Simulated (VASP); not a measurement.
VASP input:

### INCAR
```
SYSTEM = LiBr
PREC = Accurate; ENCUT = 520; LREAL = F
LASPH = T
EDIFF = 1E-6; NELM = 100; ALGO = Normal
LMAXMIX = 4; LMIXTAU = T
ISMEAR = 0; SIGMA = 0.05
METAGGA = R2SCAN
IBRION = 2; NSW = 60; ISIF = 3
EDIFFG = -0.01
LWAVE = F; LCHARG = F
```

### KPOINTS
```
Automatic mesh
0
Gamma
8 8 8
0 0 0
```

### POSCAR
```
LiBr
1.0
  0.0000000000   2.7307604913   2.7307604913
  2.7307604913   0.0000000000   2.7307604913
  2.7307604913   2.7307604913   0.0000000000
Li Br
1 1
Cartesian
  0.0000000000   0.0000000000   0.0000000000
  2.7307604913   2.7307604913   2.7307604913
```

POTCAR, in this order: Li_sv Br (PBE.64 set). Program: vasp_std.

**Question.** Translate this r2SCAN calculation to the unnamed code.

**Answer.** One equivalent input (not run):
Unnamed-code input:
```yaml
crystal:
  lattice:
    - [0.0000000, 2.7307605, 2.7307605]
    - [2.7307605, 0.0000000, 2.7307605]
    - [2.7307605, 2.7307605, 0.0000000]
  atoms:
    - { symbol: Li, position: [0.0000000, 0.0000000, 0.0000000] }
    - { symbol: Br, position: [0.5000000, 0.5000000, 0.5000000] }
kpoints:
  mp_grid: { grid: [8, 8, 8] }
hamiltonian:
  xc: r2scan
  pseudopotentials: { kind: paw }
scf:
  occupations: { method: gaussian, width: 0.05 }
  max_iter: 100
relax:
  max_steps: 60
  f_tol: 0.01
  cell: {}
output: { forces: true, stress: true, eigenvalues: true }
```
The two are equivalent in intent, not identical: each code has its own PAW files, so the cut-off isn't converted (ENCUT is set for VASP's; basis.ecutwfc is left out, and the unnamed code then takes the one that its files recommend); the unnamed code stops its SCF on the density residual and VASP on the energy change (EDIFF).

The structure was generated: LiBr was put into the rock salt type (Fm-3m), which need not be its known phase. It was relaxed first, which changed the volume by +6 %. The start is the result of an earlier pass.
